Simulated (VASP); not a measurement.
The input files of a VASP run:

### INCAR
```
SYSTEM = Ru
PREC = Accurate
ENCUT = 400
EDIFF = 1E-6
NELM = 100
ALGO = Normal
LREAL = .FALSE.
LASPH = .TRUE.
ISMEAR = 0
SIGMA = 0.001
GGA = PE
LMAXMIX = 4
LWAVE = .FALSE.
LCHARG = .FALSE.
ISIF = 2
```

**POSCAR**
```
Ru
1
    1.3821000000    -2.3938680000     0.0000000000
    1.3821000000     2.3938680000     0.0000000000
    0.0000000000     0.0000000000     4.3656000000
Ru
2
Direct
  0.3333330000   0.6666670000   0.2500000000
  0.6666670000   0.3333330000   0.7500000000
```

KPOINTS:
```
Automatic mesh
0
Gamma
3 3 2
0 0 0
```

POTCAR, in this order: Ru_pv (PBE.64 set). Program: vasp_std.

Task: Does this input run properly? What does VASP do?

Result: There is a fault: a metal was run with a tiny SIGMA on a coarse mesh. The run ends without an error. Against the sound run, the energy per atom (σ→0) goes up by 0.404 eV/atom; the pressure rises by 7.20 GPa.

File standard output:
```
 POSCAR found type information on POSCAR Ru
 POSCAR found :  1 types and       2 ions
 Reading from existing POTCAR
 Reading from existing POTCAR
 LDA part: xc-table for (Slater+PW92), standard interpolation
 POSCAR, INCAR and KPOINTS ok, starting setup
 WAVECAR not read
 entering main loop
       N       E                     dE             d eps       ncg     rms          rms(c)
DAV:   1     0.233302470146E+03    0.23330E+03   -0.16397E+04   224   0.145E+03
DAV:   2    -0.143106480436E+02   -0.24761E+03   -0.24436E+03   228   0.434E+02
DAV:   3    -0.189871077958E+02   -0.46765E+01   -0.46167E+01   222   0.650E+01
DAV:   4    -0.190271261770E+02   -0.40018E-01   -0.40002E-01   268   0.585E+00
DAV:   5    -0.190280462393E+02   -0.92006E-03   -0.92004E-03   244   0.580E-01    0.157E+01
DAV:   6    -0.176556007591E+02    0.13724E+01   -0.40337E+00   218   0.206E+01    0.382E+00
DAV:   7    -0.175950246408E+02    0.60576E-01   -0.16899E-01   226   0.363E+00    0.131E+00
DAV:   8    -0.175870443263E+02    0.79803E-02   -0.90404E-03   242   0.103E+00    0.208E-01
DAV:   9    -0.175868473192E+02    0.19701E-03   -0.60125E-04   248   0.205E-01    0.533E-02
DAV:  10    -0.175868602895E+02   -0.12970E-04   -0.17945E-05   266   0.341E-02    0.156E-02
DAV:  11    -0.175868590348E+02    0.12547E-05   -0.14594E-06   154   0.989E-03    0.198E-03
DAV:  12    -0.175868594945E+02   -0.45969E-06   -0.11537E-07   118   0.250E-03

 -----------------------------------------------------------------------------
|                                                                             |
|           W    W    AA    RRRRR   N    N  II  N    N   GGGG   !!!           |
|           W    W   A  A   R    R  NN   N  II  NN   N  G    G  !!!           |
|           W    W  A    A  R    R  N N  N  II  N N  N  G       !!!           |
|           W WW W  AAAAAA  RRRRR   N  N N  II  N  N N  G  GGG   !            |
|           WW  WW  A    A  R   R   N   NN  II  N   NN  G    G                |
|           W    W  A    A  R    R  N    N  II  N    N   GGGG   !!!           |
|                                                                             |
|     Your highest band is occupied at some k-points! Unless you are          |
|     performing a calculation for an insulator or semiconductor, without     |
|     unoccupied bands, you have included TOO FEW BANDS!! Please increase     |
|     the parameter NBANDS in file INCAR to ensure that the highest band      |
|     is unoccupied at all k-points. It is always recommended to include      |
|     a few unoccupied bands to accelerate the convergence of                 |
|     molecular-dynamics runs (even for insulators or semiconductors),        |
|     since the presence of unoccupied bands improves wavefunction            |
|     prediction and helps to suppress 'band-crossings'.                      |
|                                                                             |
 -----------------------------------------------------------------------------

   1 F= -.17586859E+02 E0= -.17586810E+02  d E =-.998646E-04
```

**OUTCAR**
```
------------------------ aborting loop because EDIFF is reached ----------------------------------------
  FORCE on cell =-STRESS in cart. coord.  units (eV):
  Direction    XX          YY          ZZ          XY          YZ          ZX
  --------------------------------------------------------------------------------------
  Total        1.5236466      1.5236473     -6.8802943     -0.0000000      0.0000000     -0.0000000
  in kB       84.5047693     84.5048101   -381.5961616     -0.0000000      0.0000000     -0.0000000
  external PRESSURE =     -70.8621941 kB  Pullay stress =       0.0000000 kB
  volume of cell :       28.89
      direct lattice vectors                 reciprocal lattice vectors
     1.382100000 -2.393868000  0.000000000     0.361768324 -0.208866988  0.000000000
     1.382100000  2.393868000  0.000000000     0.361768324  0.208866988  0.000000000
     0.000000000  0.000000000  4.365600000     0.000000000  0.000000000  0.229063588
 POSITION                                       TOTAL-FORCE (eV/Angst)
 -----------------------------------------------------------------------------------
      1.38210      0.79796      1.09140         0.000000      0.000000      0.000000
      1.38210     -0.79796      3.27420         0.000000     -0.000000      0.000000
 -----------------------------------------------------------------------------------
    total drift:                               -0.000000      0.000536     -0.000016
  FREE ENERGIE OF THE ION-ELECTRON SYSTEM (eV)
  ---------------------------------------------------
  free  energy   TOTEN  =       -17.5868594945 eV

  energy  without entropy=      -17.5867596299  energy(sigma->0) =      -17.58680956
```
(Selected blocks of OUTCAR.)

To mend it, set ISMEAR = 1, set SIGMA = 0.1, correct KPOINTS.
File KPOINTS:
```
Automatic mesh
0
Gamma
11 11 6
0 0 0
```
The mended run (PBE GGA, plane waves, VASP's PBE PAW potentials (set 64)) converges, and its OSZICAR ends with
```
   1 F= -.18395620E+02 E0= -.18395683E+02  d E =0.188826E-03
```

The compound is Ru in the hcp structure. The cell was not relaxed at this level. In the faulty run VASP warned that the highest band is occupied. The mended run has the same 18 bands and gives no such warning, so the mesh and smearing were at fault, not the number of bands.
